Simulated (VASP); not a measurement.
Set up this calculation in VASP 6.6.1, as the native input.

- Task: atomic charges
- Functional: LDA
- Potentials or basis: VASP PAW LDA potentials, release 64 (Pd, Te)
- Cutoff: 520 eV
- k mesh: 8 × 8 × 7
- Occupations: gaussian, width 0.02 eV
- Spin: no spin polarisation
- Further INCAR settings: ALGO = Normal; EDIFF = 1e-07

The structure of TePd lies in POSCAR:

```
TePd
1.0
    4.0347723400      0.0000000000      0.0000000000
   -2.0173861700      3.4942153400      0.0000000000
    0.0000000000      0.0000000000      3.9377379000
Pd Te
1 1
Direct
    0.0000000000      0.0000000000      0.0000000000
    0.6666666667      0.3333333333      0.5000000000
```

Measurements of this composition are mostly on another form, of space group No. 194.

These files were run (other wordings do the same):

INCAR

```
SYSTEM = TePd
ALGO     = Normal         ! electronic algorithm
EDIFF    = 1E-7           ! SCF threshold, eV
ENCUT    = 520            ! plane-wave cutoff, eV
ISIF     = 2              ! what is computed and relaxed
ISMEAR   = 0              ! smearing method
LASPH    = .TRUE.         ! aspherical terms in the spheres
LCHARG   = .FALSE.        ! write CHGCAR
LORBIT   = 11             ! projections on sites
LREAL    = .FALSE.        ! projectors in reciprocal space
LWAVE    = .FALSE.        ! write WAVECAR
NELM     = 80             ! most SCF steps
PREC     = Accurate       ! precision mode
SIGMA    = 0.02           ! smearing width, eV
```

KPOINTS

```
k-points
0
G
  8 8 7
  0 0 0
```

Potentials or basis: VASP PAW LDA potentials, release 64 (Pd, Te).

Run with:

```bash
$ cat potpaw_LDA.64/Pd/POTCAR potpaw_LDA.64/Te/POTCAR > POTCAR
$ mpirun -np 1 vasp_std > vasp.out
```

It gave:

The pressure is -16.1 GPa. The band gap on the k mesh is none (metal or under the smearing width) and the valence electrons inside the program's atomic spheres are Pd 9.07; Te 3.20.

Caveat: so large a pressure means that the cell lies far from this level's equilibrium, or that cutoff or potentials fall short.

Run time: 14 s on 1 thread of Intel(R) Xeon(R) Platinum 8488C (Sapphire Rapids), with other jobs on the host, peak memory 0.16 GiB.
